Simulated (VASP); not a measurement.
**GaP (distorted wurtzite): one PBE single-point calculation in two programs**

```
Ga P
1.0
     3.81220    0.01260   -0.06530
    -1.89520    3.35080   -0.01310
    -0.10760   -0.08710    6.48450
Ga P
2 2
Cartesian
  -0.1972 2.1387 0.2615
  1.8094 1.1378 3.2300
  -0.0740 2.2312 2.2505
  1.7518 1.1779 5.7608
```

Datasets and cutoffs are each program's own. VASP's cell holds 36 valence electrons and the unnamed code's 36. The unnamed code's stress includes a Pulay correction; VASP's doesn't.

Cutoffs: 520 eV in VASP, 420 eV in the unnamed code. k meshes: 6×6×4 and 6×6×4.

```json
{"": "gap between bands v and c on the k mesh", "VASP": "0.14 eV", "unnamed code": "0.15 eV"}
{"": "least direct gap on the k mesh", "VASP": "0.72 eV", "unnamed code": "0.73 eV"}
{"": "pressure", "VASP": "6.4 GPa", "unnamed code": "6.5 GPa"}
{"": "largest force", "VASP": "6.80 eV/Å", "unnamed code": "6.87 eV/Å"}
```

Forces (eV/Å), VASP:

```tsv
atom	Fx	Fy	Fz
Ga	1.559	1.196	-5.849
Ga	0.226	-0.036	0.335
P	0.057	0.362	6.790
P	-1.842	-1.522	-1.276
```

unnamed code:

| atom | Fx | Fy | Fz |
| --- | --- | --- | --- |
| Ga | 1.579 | 1.206 | -5.897 |
| Ga | 0.228 | -0.038 | 0.330 |
| P | 0.059 | 0.367 | 6.859 |
| P | -1.866 | -1.535 | -1.292 |

Timing: the PBE single point behind this (4 atoms in its input) took 2.7 min on one MPI rank of Intel Xeon Platinum 8488C. Launch command: `mpirun -np 1 vasp_std`. The host was shared with other jobs, which can slow a run.
